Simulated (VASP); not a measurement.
Calculation: vdW-DF2, VASP's PBE PAW potentials (set 64) (plane waves; VASP 6.6.1).

VASP input:

INCAR:
```
AGGAC=0.0
ALGO=Normal
EDIFF=1E-7
ENCUT=520
GGA=ML
ISIF=2
ISMEAR=1
LASPH=T
LCHARG=F
LMAXMIX=4
LREAL=F
LUSE_VDW=T
LWAVE=F
NELM=100
PREC=Accurate
SIGMA=0.1
SYSTEM=TiN
ZAB_VDW=-1.8867
```

KPOINTS:
```
Automatic mesh
0
Gamma
14 14 14
0 0 0
```

### POSCAR
```
TiN
1
    0.0000000000     2.1844860333     2.1844860333
    2.1844860333     0.0000000000     2.1844860333
    2.1844860333     2.1844860333     0.0000000000
Ti N
1 1
Direct
  0.0000000000   0.0000000000   0.0000000000
  0.5000000000   0.5000000000   0.5000000000
```

POTCAR, in this order: Ti_sv N (PBE.64 set). Program: vasp_std.

The run wrote:

OSZICAR:
```
       N       E                     dE             d eps       ncg     rms          rms(c)
DAV:   1     0.153402575131E+03    0.15340E+03   -0.90195E+03  2496   0.166E+03
DAV:   2    -0.635158459812E+01   -0.15975E+03   -0.15297E+03  2632   0.417E+02
DAV:   3    -0.199616835675E+02   -0.13610E+02   -0.13285E+02  3048   0.120E+02
DAV:   4    -0.205733285638E+02   -0.61164E+00   -0.60854E+00  3496   0.242E+01
DAV:   5    -0.205916217326E+02   -0.18293E-01   -0.18294E-01  3188   0.370E+00    0.172E+01
DAV:   6    -0.151200293141E+02    0.54716E+01   -0.43353E+01  3200   0.717E+01    0.798E+00
DAV:   7    -0.145155860344E+02    0.60444E+00   -0.70691E+00  3316   0.311E+01    0.441E+00
DAV:   8    -0.144781276768E+02    0.37458E-01   -0.16202E-01  2728   0.480E+00    0.338E+00
DAV:   9    -0.144718011374E+02    0.63265E-02   -0.59721E-01  3276   0.890E+00    0.147E+00
DAV:  10    -0.144447233405E+02    0.27078E-01   -0.13781E-01  3052   0.445E+00    0.600E-01
DAV:  11    -0.144428330050E+02    0.18903E-02   -0.86351E-03  2852   0.107E+00    0.224E-01
DAV:  12    -0.144427029471E+02    0.13006E-03   -0.22903E-03  3424   0.548E-01    0.945E-02
DAV:  13    -0.144426351394E+02    0.67808E-04   -0.71038E-04  3128   0.326E-01    0.202E-02
DAV:  14    -0.144426301340E+02    0.50054E-05   -0.34960E-05  2928   0.817E-02    0.785E-03
DAV:  15    -0.144426306837E+02   -0.54975E-06   -0.11509E-06  3140   0.117E-02    0.505E-03
DAV:  16    -0.144426311663E+02   -0.48254E-06   -0.36243E-06  2648   0.168E-02    0.328E-03
DAV:  17    -0.144426311890E+02   -0.22786E-07   -0.30237E-07  2216   0.525E-03
   1 F= -.14442631E+02 E0= -.14442577E+02  d E =-.161120E-03
```

OUTCAR:
```
------------------------ aborting loop because EDIFF is reached ----------------------------------------
  FORCE on cell =-STRESS in cart. coord.  units (eV):
  Direction    XX          YY          ZZ          XY          YZ          ZX
  --------------------------------------------------------------------------------------
  Total       -0.8705589     -0.8705589     -0.8705589     -0.0000000     -0.0000000      0.0000000
  in kB      -66.9007374    -66.9007374    -66.9007374     -0.0000000     -0.0000000      0.0000000
  external PRESSURE =     -66.9007374 kB  Pullay stress =       0.0000000 kB
  volume of cell :       20.85
      direct lattice vectors                 reciprocal lattice vectors
     0.000000000  2.184486033  2.184486033    -0.228886792  0.228886792  0.228886792
     2.184486033  0.000000000  2.184486033     0.228886792 -0.228886792  0.228886792
     2.184486033  2.184486033  0.000000000     0.228886792  0.228886792 -0.228886792
 POSITION                                       TOTAL-FORCE (eV/Angst)
 -----------------------------------------------------------------------------------
      0.00000      0.00000      0.00000        -0.000000      0.000000     -0.000000
      2.18449      2.18449      2.18449         0.000000     -0.000000      0.000000
 -----------------------------------------------------------------------------------
    total drift:                                0.000000     -0.000000     -0.000000
  FREE ENERGIE OF THE ION-ELECTRON SYSTEM (eV)
  ---------------------------------------------------
  free  energy   TOTEN  =       -14.4426311890 eV

  energy  without entropy=      -14.4424700689  energy(sigma->0) =      -14.44257748
```
(Selected blocks of OUTCAR.)

**OUTCAR**
```
 val. band max:       10.2919372378   @ k =   0.2857   0.0714   0.0000

 cond. band min:      10.3240813929   @ k =   0.5000   0.2857   0.1429


 Fermi energy:        10.3071224760

 k-point     1 :       0.0000    0.0000    0.0000
  band No.  band energies     occupation
      1     -47.8658      2.00000
      2     -23.8873      2.00000
      3     -23.8873      2.00000
      4     -23.8873      2.00000
      5      -6.0604      2.00000
      6       8.3940      2.00000
      7       8.3940      2.00000
      8       8.3940      2.00000
      9       9.7601      2.00000
     10       9.7601      2.00000
     11       9.7601      2.00000
     12      10.7964     -0.00000

 k-point     2 :       0.0714    0.0000    0.0000
  band No.  band energies     occupation
      1     -47.8627      2.00000
      2     -23.9098      2.00000
      3     -23.8893      2.00000
      4     -23.8893      2.00000
      5      -5.9786      2.00000
      6       7.9045      2.00000
      7       8.0353      2.00000
      8       8.0353      2.00000
      9       9.8802      2.00000
     10       9.8802      2.00000
     11       9.9978      2.00011
     12      11.1731     -0.00000

 k-point     3 :       0.1429    0.0000    0.0000
  band No.  band energies     occupation
      1     -47.8541      2.00000
      2     -23.9725      2.00000
      3     -23.8951      2.00000
      4     -23.8950      2.00000
      5      -5.7436      2.00000
      6       6.9197      2.00000
      7       7.3602      2.00000
      8       7.3602      2.00000
      9      10.1298      2.03095
     10      10.1298      2.03095
     11      10.3579      0.25134
     12      11.9951     -0.00000

 k-point     4 :       0.2143    0.0000    0.0000
  band No.  band energies     occupation
      1     -47.8417      2.00000
      2     -24.0619      2.00000
      3     -23.9033      2.00000
      4     -23.9033      2.00000
      5      -5.3854      2.00000
      6       5.8184      2.00000
...
```

The compound is TiN in the rock salt structure. This cell is one point of a volume scan, at 1.03 of the reference volume. The electron count is odd and the run is not spin-polarised, which forces a metal.
